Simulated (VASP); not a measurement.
# CaRuN2 (space group R-3m): computed properties

All values below come from PBEsol GGA, VASP's PBE PAW potentials (set 64) (plane waves; VASP 6.6.1).

```yaml
space_group: R-3m (166)
cell: a = b = 3.184 Å, c = 15.198 Å, α = β = 90.00°, γ = 120.00°
volume_per_atom: 11.12 Å³/atom
band gap (over mesh and band path): none (metal, semimetal or under 0.01 eV)
band_gap_with_spin_orbit_coupling: none (metallic)
density: 6.32 g/cm³
```

```
CaRuN2
1.0
    1.59186     0.91906     5.06591
   -1.59186     0.91906     5.06591
    0.00000    -1.83812     5.06591
Ca Ru N
1 1 2
Direct
  0.00000   0.00000   0.00000
  0.50000   0.50000   0.50000
  0.23224   0.23224   0.23224
  0.76776   0.76776   0.76776
```

The structure comes from a computed database's CaRuN2 entry (R-3m); how it stands against other phases isn't given here. It was relaxed first. Symmetry was kept, so distortions that lower it aren't found.
